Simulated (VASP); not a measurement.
Ab initio molecular dynamics of As, 16 atoms on a 1×1×1 Γ-centred mesh, 50 steps of 1 fs from the perfect lattice with velocities for 300 K (Nosé-Hoover thermostat). All values below come from PBE GGA, VASP's PBE PAW potentials (set 64) (plane waves; VASP).

Last frame:

```
As
1.0
    7.36073    -3.76000     0.00000
    7.36073     3.76000     0.00000
    5.44005     0.00000     6.22284
As
16
Cartesian
  2.04891  -0.04795   0.64385
  4.75977  -0.05044   3.76447
  5.85773   1.87824   0.69096
  8.48974   1.87222   3.70296
  5.82213  -1.85450   0.53586
  8.57870  -1.76017   3.73146
  9.49360   0.00696   0.79544
 12.14718  -0.07590   3.84575
  8.07837   0.12589   2.46307
 10.55950  -0.11779   5.52982
 11.58775   1.86033   2.40461
 14.49460   1.78106   5.50179
 11.61916  -1.87939   2.45580
 14.28329  -1.84763   5.56282
 15.33121   0.06020   2.57851
 18.14037   0.04887   5.57558
```

**Question.** Give the radial distribution function of this frame (0.1 Å smoothing).

**Answer.** 
(r (Å), g(r)): (0.900, 0.00); (1.000, 0.00); (1.100, 0.00); (1.200, 0.00); (1.300, 0.00); (1.400, 0.00); (1.500, 0.00); (1.600, 0.00); (1.700, 0.00); (1.800, 0.00); (1.900, 0.01); (2.000, 0.11); (2.100, 0.59); (2.200, 1.60); (2.300, 2.59); (2.400, 2.54); (2.500, 1.41); (2.600, 0.42); (2.700, 0.07); (2.800, 0.01); (2.900, 0.01); (3.000, 0.05); (3.100, 0.22); (3.200, 0.55); (3.300, 0.96); (3.400, 1.28); (3.500, 1.44); (3.600, 1.60); (3.700, 2.00); (3.800, 2.06); (3.900, 1.69); (4.000, 1.61); (4.100, 1.80); (4.200, 1.74); (4.300, 1.45); (4.400, 1.23); (4.500, 0.95); (4.600, 0.50); (4.700, 0.17); (4.800, 0.13); (4.900, 0.31); (5.000, 0.51)
The highest peak lies at 2.30 Å.

Over the second half of the run the temperature averaged 753 K and the pressure 22.7 GPa; the conserved energy drifted by -0.4 meV/atom. The run is too short for converged averages, and the Γ point alone samples so small a cell crudely: at this sampling the perfect lattice already carries forces of 2.3 eV/Å and a pressure of 16.5 GPa. The atoms therefore slide off their sites and heat the cell far above 300 K, and the short bonds and high pressure belong to this run, not to real arsenic.

The cell is a supercell, built from As (a7). Its lattice is the typed one, not relaxed at this level.
